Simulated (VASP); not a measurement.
Wanted: the native input for a VASP 6.6.1 run.

```yaml
Task: single point
Functional: LDA
Potentials_or_basis: VASP PAW LDA potentials, release 64 (Pt, Cd, Sr_sv)
Cutoff: 520 eV
k_mesh: 3 × 4 × 3
Occupations: fermi-dirac, width 0.05 eV
Spin: no spin polarisation
Dipole_correction: no
Further_INCAR_settings: ALGO = Normal; EDIFF = 1e-06; NBANDS = 34
```

The structure of Sr2CdPt2 lies in POSCAR:

```
Sr2CdPt2
1.0
   -2.2797710000      2.8539500000      4.4596610000
    4.5920150000     -0.0058760000      0.0199110000
    2.2721230000      2.8603070000     -4.4675640000
Pt Cd Sr
2 1 2
Direct
    0.7324345894      0.4820110153      0.7271504773
    0.2654852579      0.4552984627      0.2439261527
    0.0019486209      0.9792492502      0.0079067743
    0.7292861002      0.1997868104      0.3201117508
    0.3036078402      0.7729402987      0.7363364148
```

The cell was built by a generator and needn't be a form met in nature.

These files were run (other wordings do the same):

INCAR

```
SYSTEM = Sr2CdPt2
PREC = Accurate ; ENCUT = 520
EDIFF = 1E-6 ; ISMEAR = -1
SIGMA = 0.05 ; LREAL = .False.
LASPH = .True. ; NELM = 80
ALGO = Normal ; ISIF = 2
LWAVE = .False. ; LCHARG = .False.
GGA = CA ; NBANDS = 34
```

KPOINTS

```
regular mesh
0
Gamma
  3 4 3
  0 0 0
```

Potentials or basis: VASP PAW LDA potentials, release 64 (Pt, Cd, Sr_sv).

The run is started by

```sh
$ cat potpaw_LDA.64/Pt/POTCAR potpaw_LDA.64/Cd/POTCAR potpaw_LDA.64/Sr_sv/POTCAR > POTCAR
$ mpirun -np 1 vasp_std > vasp.out
```

It gave:

| Item | Value |
| --- | --- |
| Pressure | 1.0 GPa |
| Largest force | 1.700 eV/Å |
| Band gap on the k mesh | none (metal or under the smearing width) |

Caveat: the k mesh is coarse (spacing up to 0.44 Å⁻¹), so the values aren't converged; forces of over 1 eV/Å show positions far from the minimum, so gaps and moduli don't describe the material at rest.

Wall time 42 s on 1 thread of Intel(R) Xeon(R) 6975P-C (Granite Rapids), with other jobs on the host, peak memory 0.26 GiB.
